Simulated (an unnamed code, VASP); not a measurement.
**Cross-check of C (graphene bilayer, AB) between VASP and the unnamed code**

Aim: how closely do two programs agree when they are given the same cell, functional and k mesh? Of the first pair: The structure shown is the start of the unnamed-code relaxation below; VASP solves that cell, so the two are compared at the walk's first step.

Program: the unnamed code. Level of theory: plane waves, with VASP 6.6.1 beside it; PBEsol with D3(BJ). Results are calculated unless marked as measured.

## 1. The structure

The cell holds 4 atoms: 4 C. Its edges and angles: a = 2.467 Å, b = 2.467 Å, c = 30.500 Å, α = 90.0°, β = 90.0°, γ = 120.0°. Vacuum lies along c. The height across the vacuum is the one that the program set for its solve, not the one typed.

Coordinates:

```cif
data_structure
_symmetry_space_group_name_H-M 'P 1'
_symmetry_Int_Tables_number 1
_cell_length_a 2.4670
_cell_length_b 2.4670
_cell_length_c 30.5000
_cell_angle_alpha 90.000
_cell_angle_beta 90.000
_cell_angle_gamma 120.000
_cell_volume 160.76
loop_
_atom_site_label
_atom_site_type_symbol
_atom_site_fract_x
_atom_site_fract_y
_atom_site_fract_z
_atom_site_occupancy
C1 C 0.66667 0.33333 0.29508 1
C2 C 0.33333 0.66667 0.29508 1
C3 C 0.00000 0.00000 0.40492 1
C4 C 0.66667 0.33333 0.40492 1
```

## 2. The unnamed code: relaxation, PBEsol with D3(BJ)

The unnamed code runs on its default PAW (the set named soft_2) files.

The two programs are compared at the cell with which this relaxation starts, whose forces are those of its first step.

File input.yaml:

```yaml
crystal:
  lattice:
    - [2.467, 0.0, 0.0]
    - [-1.2335, 2.1364846711, 0.0]
    - [0.0, 0.0, 21.35]
  atoms:
    - { symbol: C, position: [0.6666666667, 0.3333333333, 0.4215456674] }
    - { symbol: C, position: [0.3333333333, 0.6666666667, 0.4215456674] }
    - { symbol: C, position: [0.0, 0.0, 0.5784543326] }
    - { symbol: C, position: [0.6666666667, 0.3333333333, 0.5784543326] }
  periodic: [true, true, false]
kpoints:
  mp_grid: { grid: [18, 18, 1] }
hamiltonian:
  xc: pbesol
  dispersion: d3bj
scf:
  occupations: { method: fermi_dirac, width: 0.05 }
  convergence: { dr2_threshold: 1.0e-09 }
relax:
  f_tol: 0.004
  max_steps: 90
  cell: {}
output:
  write_potential: true
  write_density: true
  volumetric_format: npy
```

Started as:

```sh
$ dft run input.yaml --threads 2 --pin off --max-ram 3072MiB --backend cpu --events-out ev --progress --plain --runs-dir out
```

Numbers of over 12 decimals in the logs are rounded to 6 here.

The program printed:

```text
Warning: crystal.periodic: the lattice vector that does not repeat stood 0.000° off the slab's normal, 21.350 Å along it as the deck builds it. The run solves the slab on a vector along the normal, 30.500 Å long, with every atom where it was (on the deck's vector they left 18.00 Å outside them, and the widest stretch free of ions among them is 3.35 Å). A fractional position that the run reports is one of the run's ce [...]
Warning: relax.cell: scf.convergence.dr2_threshold = 1e-9 eV is looser than the 2.24438552865e-10 eV advised for a relaxation that steers and ends on the stress (1e-10 eV for each atom of the cell: 4, times the square of relax.cell.stress_2d_tol = 0.05 N/m over 13.4 Å (the atoms' height at the walk's start and 5 Å past either face), 3.745e-2 GPa, over a crystal's default 0.05). What an SCF threshold leaves in a stress goes as its square root, and in the free energy as the threshold itself, and one threshold admits the most on a small cell: [figures from the program's tests cut] Set scf.convergence.dr2_threshold to 2.24438552865e-10 eV or tighter. [rest of the remark cut]
crystal.periodic: the lattice vector that does not repeat stood 0.000° off the slab's normal, 21.350 Å along it as the deck builds it. The run solves the slab on a vector along the normal, 30.500 Å long, with every atom where it was (on the deck's vector they left 18.00 Å outside them, and the widest stretch free of ions among them is 3.35 Å). A fractional position that the run reports is one of the run's cell, which [...]
Engine: dft, aarch64-unknown-linux-gnu
Pseudopotentials: kind: paw
Pseudopotential: C, paw, valence charge 4, recommended cutoff 420 eV (normal), C.paw
Functional definition: PBEsol
  exchange = pbesol_x
  correlation = pbesol_c
Crystal: 4 atoms, lattice volume = 160.757 Å³
Basis set: ecut = 420 eV, 3035 PW (Γ), exchange–correlation on 36×36×432 points (8 copies of the dense FFT grid, shifted against one another)
Bands: 12, of which v1, the nominal top of the filled ones, is band 8 counted from 1 (7 counted from 0)
Symmetry: 12 space group operations
Space group: P-3m1 (ITA 164), of the structure as read, at distance tolerance 5.4e-5 Å
k-points: 37 of 324
Non-local potential: C, projectors of the file, l = 0: 2, l = 1: 2, l = 2: 1
[...]
relax step   4: F+E_penalty+E_count = -987.05672725 eV  Δ(F+E_penalty+E_count) = -2.383e-4 eV  max|allowed force component| = 5.710e-3 eV/Å  Δτ_max = 0.0183 Å  P = -0.008 N/m  Ω = 159.647 Å³  energy of the carried Pulay correction = +7.982e-4 eV  fix = [c, alpha, beta]  reactions: c -0.000 N/m  (7 SCF iters, accepted)
[...]
relax step   5: F+E_penalty+E_count = -987.05674066 eV  Δ(F+E_penalty+E_count) = -1.341e-5 eV  max|allowed force component| = 2.155e-3 eV/Å  Δτ_max = 0.0042 Å  P = +0.001 N/m  Ω = 159.643 Å³  energy of the carried Pulay correction = +8.012e-4 eV  fix = [c, alpha, beta]  reactions: c +0.000 N/m  (7 SCF iters, accepted)
[...]
relax step   6: F+E_penalty+E_count = -987.05604138 eV  Δ(F+E_penalty+E_count) = +6.993e-4 eV  max|allowed force component| = 2.139e-3 eV/Å  Δτ_max = 0.0000 Å  P = -0.026 N/m  Ω = 159.643 Å³  fix = [c, alpha, beta]  reactions: c -0.000 N/m  stress off target by 2.58e-2 N/m on what of the cell is left free  SCF on the basis re-selected at this cell (its energy is not comparable with the rows above)  (4 SCF iters)
basis re-selected at this cell: Δ(F+E_penalty+E_count) = +6.993e-4 eV, ΔP = -0.027 N/m vs the last step (what re-selecting the basis moved, of the pressure what is left beyond the Pulay correction that the steps carried, after the strain that the cell walked since its last selection, with what the two solves' SCF thresholds leave and, on support functions, any second-order correction that the steps lacked; it is no m [...]
WARN: The output density's exchange-correlation potential varies sharply where the density is thin. Do not read a vacuum level from v_tot or v_xc, or from such a field of the output density. On a cell that repeats whose density bears no net charge and no dipole along the vacuum's axis use v_es (v_loc + v_h of the components); under efield.dipole_correction with no amplitude use v_es + v_field, which holds any externa [...]
SCF converged after 4 iterations
Free energy (F): -987.056041 eV
Harris-Foulkes:  -987.056041 eV  (|F-HF|=5.79e-11)
Internal energy: -987.055178 eV  (E = F + TS)
E sigma→0 (E₀):  -987.055610 eV
Entropy (-TS):   -0.000864 eV (-0.216 meV/atom)
Fermi energy:    -4.339473 eV
--- Per-component energies (eV) ---
  E_band       = -215.732166
  E_kinetic    = 363.413970
  E_local      = -25566.181741  (includes V_loc(G=0)·N_el)
  E_nonlocal   = 109.692414
  E_hartree    = 12570.889000
  E_xc         = -190.389916
  E_vxc        = -236.616276  (∫ρ·V_xc dr)
  E_paw        = -381.933437  (= ΣΔE_a)
  E_vpaw       = -27.818746  (= ΣTr[D̂ρ^β])
  E_aug_tail   = 0.000033  (compensation charges beyond the density's cutoff)
  E_ewald      = 12107.676557
  E_disp       = -0.306459  (pairwise vdW)
  E_core_change = 0.084402  (= ΣΔE_core)
  E_smearing   = -0.000864  (= −TS)
  E_closure    = 0.000000  (closes the sum)
  Σ components = -987.056041   (vs F -987.056041, Δ=0.00e0)
--- Forces (eV/Å), atoms counted from 1 ---
  atom   1  C      0.00000000     0.00000000     0.00199586
  atom   2  C      0.00000000    -0.00000000    -0.00213923
  atom   3  C      0.00000000     0.00000000     0.00213923
  atom   4  C      0.00000000    -0.00000000    -0.00199586
  max |Σ_I F_I| component: 7.40e-17 eV/Å
--- 2D stress c σ (N/m, compression-positive) ---
       -0.025792       0.000000      -0.000000
        0.000000      -0.025792      -0.000000
       -0.000000      -0.000000      -0.000000
  P = ½ c Tr σ = -0.0258 N/m
--- Band table (eV; the first three rows and the last of 37) ---
  k-point 0: bands = [... 4 lower, -7.3256, -7.3256, -7.3159, -7.3159, -0.8241, -0.4226, 0.4435, 0.6073]
  k-point 1: bands = [... 4 lower, -7.6262, -7.6124, -7.4863, -7.4737, -0.7259, -0.3226, 0.5445, 0.7088]
  k-point 2: bands = [... 4 lower, -8.4521, -8.4290, -7.9120, -7.8944, -0.4312, -0.0225, 0.8475, 1.0131]
  k-point 36: bands = [... 4 lower, -14.9934, -14.9934, -4.6876, -4.3395, -4.3395, -3.9690, 6.0922, 6.0922]
  the weakly bound empty levels are not read free of the cell's end (no_gap_told)
--- Relaxed structure (5 steps of the walk, 5 accepted, 1 SCFs on fresh bases) ---
  F+E_penalty+E_count = -987.05604138 eV   max|allowed force component| = 2.139e-3 eV/Å   (the final SCF, on the basis selected at the relaxed cell)
  cell:  # Å, volume = 159.6431 Å³
    - [2.458441, 0, 0]
    - [-1.229220, 2.129072, 0]
    - [0, 0, 30.500000]
  atoms:
    - { symbol: C, position: [0.666667, 0.333333, 0.295413] }
    - { symbol: C, position: [0.333333, 0.666667, 0.295399] }
    - { symbol: C, position: [0, -5.567844100546835e-17, 0.404601] }
    - { symbol: C, position: [0.666667, 0.333333, 0.404587] }
```

Run time: 30 s. Hardware: 2 threads of Arm Neoverse N1, shared host.

## 3. VASP: single point, PBEsol with D3(BJ), start cell, pair 1

The same cell, functional, mesh and smearing now go to VASP, with its own data sets.

Lines of VASP's logs that name or quote its potential files are left out.

File INCAR:

```
SYSTEM = C
PREC = Accurate
ENCUT = 520
EDIFF = 1E-06
NELM = 120
ISMEAR = -1
SIGMA = 0.05
LREAL = .FALSE.
ALGO = Normal
GGA = PS
IVDW = 12
NBANDS = 14
LORBIT = 11
LWAVE = .FALSE.
LCHARG = .FALSE.
ISIF = 2
LDIPOL = .TRUE.
IDIPOL = 3
DIPOL = 0.5 0.5 0.35
LVHAR = .TRUE.
LASPH = .TRUE.
GGA_COMPAT = .FALSE.
NELMDL = -8
```

File POSCAR:

```
C
1.0
    2.4670000000      0.0000000000      0.0000000000
   -1.2335000000      2.1364850000      0.0000000000
    0.0000000000      0.0000000000     30.5000000000
C
4
Direct
    0.6666667447      0.3333334894      0.2950819672
    0.3333332553      0.6666665106      0.2950819672
    0.0000000000      0.0000000000      0.4049180328
    0.6666667447      0.3333334894      0.4049180328
```

File KPOINTS:

```
Automatic mesh
0
Gamma
18 18 1
0 0 0
```

PAW data sets: C (PBE family, release 64).

Started as:

```sh
$ mpirun -np 1 vasp_std
```

The program printed:

```text
[banner, memory and clock lines left out]
running    1 mpi-ranks, on    1 nodes
 distrk:  each k-point on    1 cores,    1 groups
 distr:  one band on    1 cores,    1 groups

 POSCAR found type information on POSCAR C
 POSCAR found :  1 types and       4 ions
|                                                                             |
|               ----> ADVICE to this user running VASP <----                  |
|                                                                             |
|     You enforced a specific xc type in the INCAR file but a different       |
|     [... a line on the potential file left out ...]
|     I HOPE YOU KNOW WHAT YOU ARE DOING!                                     |
|                                                                             |

 LDA part: xc-table for (Slater+PW92), standard interpolation
 POSCAR, INCAR and KPOINTS ok, starting setup
 FFT: planning ... GRIDC
 FFT: planning ... GRID_SOFT
 FFT: planning ... GRID
 WAVECAR not read
 entering main loop
       N       E                     dE             d eps       ncg     rms          rms(c)
DAV:   1     0.128696885590E+03    0.12870E+03   -0.61564E+03  1052   0.857E+02
DAV:   2    -0.251252103164E+02   -0.15382E+03   -0.13503E+03  1700   0.190E+02
DAV:   3    -0.406160272193E+02   -0.15491E+02   -0.15391E+02  1364   0.742E+01
DAV:   4    -0.409601865672E+02   -0.34416E+00   -0.34282E+00  1366   0.141E+01
DAV:   5    -0.409705033073E+02   -0.10317E-01   -0.10307E-01  1344   0.230E+00
DAV:   6    -0.409709371125E+02   -0.43381E-03   -0.43370E-03  1578   0.471E-01
DAV:   7    -0.409709429222E+02   -0.58096E-05   -0.58091E-05  1420   0.422E-02
DAV:   8    -0.409709432120E+02   -0.28989E-06   -0.28974E-06  1278   0.727E-03    0.897E+00
DAV:   9    -0.391939587630E+02    0.17770E+01   -0.15154E+00  1276   0.773E+00    0.522E+00
DAV:  10    -0.385728414128E+02    0.62112E+00   -0.19955E+00  1408   0.887E+00    0.123E+00
DAV:  11    -0.385687664384E+02    0.40750E-02   -0.93147E-02  1466   0.186E+00    0.129E-01
DAV:  12    -0.385682585167E+02    0.50792E-03   -0.32616E-03  1378   0.367E-01    0.890E-02
DAV:  13    -0.385665738936E+02    0.16846E-02   -0.21337E-03  1360   0.248E-01    0.613E-02
DAV:  14    -0.385664334764E+02    0.14042E-03   -0.37488E-04  1324   0.125E-01    0.297E-02
DAV:  15    -0.385670279623E+02   -0.59449E-03   -0.41346E-04  1186   0.110E-01    0.145E-02
DAV:  16    -0.385674039524E+02   -0.37599E-03   -0.78609E-05  1186   0.471E-02    0.826E-03
DAV:  17    -0.385677647205E+02   -0.36077E-03   -0.14455E-05  1192   0.188E-02    0.593E-03
DAV:  18    -0.385679389411E+02   -0.17422E-03   -0.96524E-06  1210   0.139E-02    0.361E-03
DAV:  19    -0.385679927501E+02   -0.53809E-04   -0.18239E-06  1292   0.674E-03    0.201E-03
DAV:  20    -0.385680218566E+02   -0.29106E-04   -0.15412E-06  1132   0.468E-03    0.176E-03
DAV:  21    -0.385680250254E+02   -0.31688E-05   -0.59057E-08  1040   0.134E-03    0.694E-04
DAV:  22    -0.385680348779E+02   -0.98525E-05   -0.25093E-07   872   0.188E-03    0.269E-04
DAV:  23    -0.385680355218E+02   -0.64383E-06   -0.24763E-08   986   0.661E-04
   1 F= -.38873219E+02 E0= -.38872786E+02  d E =-.865143E-03
```

(Part 1 of 2 ends here.)

[Lines on the potential files, build, host, timing and source positions are cut from VASP's logs without a mark.]

[Logs are printed without paths, hosts, clocks, repeated set-up lines and the standing remarks that a program may print on its own settings, such as how far it seeks lower states.]

[Hosts, paths, dates, database ids (printed as entryN), source tags and the programs' standing remarks are cut or masked in the printed files.]

[VASP runs that did not converge can be left out without a line of their own.]
